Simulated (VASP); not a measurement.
OSZICAR of a VASP run on Rb (bcc):

### OSZICAR
```
       N       E                     dE             d eps       ncg     rms          rms(c)
DAV:   1     0.409215511800E+02    0.40922E+02   -0.30699E+03   320   0.670E+02
DAV:   2     0.130748853269E+01   -0.39614E+02   -0.38949E+02   360   0.131E+02
DAV:   3    -0.845215604072E+00   -0.21527E+01   -0.21517E+01   448   0.352E+01
DAV:   4    -0.935619580484E+00   -0.90404E-01   -0.90404E-01   472   0.514E+00
DAV:   5    -0.936293980259E+00   -0.67440E-03   -0.67440E-03   544   0.391E-01    0.117E+00
DAV:   6    -0.936850968445E+00   -0.55699E-03   -0.17692E-03   440   0.288E-01    0.702E-01
DAV:   7    -0.937717902029E+00   -0.86693E-03   -0.34424E-03   440   0.393E-01    0.455E-02
DAV:   8    -0.937830652471E+00   -0.11275E-03   -0.15193E-04   416   0.120E-01    0.118E-02
DAV:   9    -0.937834750323E+00   -0.40979E-05   -0.63155E-06   568   0.174E-02    0.428E-03
DAV:  10    -0.937834845207E+00   -0.94885E-07   -0.17914E-06   432   0.868E-03
   1 F= -.93783485E+00 E0= -.93782678E+00  d E =-.241849E-04
```

**Question.** Which electronic solver shows in the log?

**Answer.** It is blocked Davidson (ALGO = Normal, or the opening steps of other solvers). The INCAR had ALGO = Normal.

**Question.** Can the final energy be trusted as converged?

**Answer.** The calculation finished and met its thresholds. It stopped with EDIFF = 1E-6, NELM = 100 (PBE GGA, plane waves, VASP's PBE PAW potentials (set 64)).

The compound is Rb in the bcc structure. The cell was not relaxed at this level.
